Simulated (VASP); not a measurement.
Method: PBE GGA, VASP's PBE PAW potentials (set 64) (plane waves; VASP).

VASP ran on this input.

POSCAR:
```
ZrSe2
1.0
  1.8997302495  -3.2904295457   0.0000000000
  1.8997302495   3.2904295457   0.0000000000
  0.0000000000   0.0000000000   6.7038627633
Zr Se
1 2
Direct
  1.0000000000   0.0000000000   0.0000000000
  0.3333330000   0.6666670000   0.2363280382
  0.6666670000   0.3333330000   0.7636719618
```

KPOINTS:
```
Automatic mesh
0
Gamma
7 7 4
0 0 0
```

**INCAR**
```
ALGO=Normal
EDIFF=1E-6
EDIFFG=-0.02
ENCUT=500
GGA=PE
IBRION=2
ISIF=3
ISMEAR=0
LASPH=.TRUE.
LCHARG=.FALSE.
LMAXMIX=4
LREAL=.FALSE.
LWAVE=.FALSE.
NELM=100
NSW=40
PREC=Accurate
SIGMA=0.05
SYSTEM=ZrSe2
```

POTCAR, in this order: Zr_sv Se (PBE.64 set). Program: vasp_std.

Without a dispersion term in the relaxation, distances and binding between the weakly bound layers, chains or molecules are unreliable, and so is what depends on them.

Question: What does the run give for the energy per atom (σ→0)?

Answer: 
- energy per atom (σ→0) = -6.531 eV/atom

### OSZICAR
```
...
DAV:   8    -0.195923491545E+02    0.27261E-02   -0.95801E-02  1240   0.196E+00    0.504E-01
DAV:   9    -0.195939895753E+02   -0.16404E-02   -0.88988E-03  1264   0.727E-01    0.233E-01
DAV:  10    -0.195943000644E+02   -0.31049E-03   -0.11204E-03  1312   0.271E-01    0.716E-02
DAV:  11    -0.195943179116E+02   -0.17847E-04   -0.65483E-05  1160   0.545E-02    0.246E-02
DAV:  12    -0.195943377549E+02   -0.19843E-04   -0.47197E-05  1112   0.426E-02    0.960E-03
DAV:  13    -0.195943411699E+02   -0.34150E-05   -0.32231E-06  1184   0.111E-02    0.273E-03
DAV:  14    -0.195943415011E+02   -0.33114E-06   -0.77645E-07   880   0.592E-03
   1 F= -.19594342E+02 E0= -.19594342E+02  d E =-.195943E+02
```

The compound is ZrSe2 in the 1T layered structure. It was relaxed first, which changed the volume by +11 %.
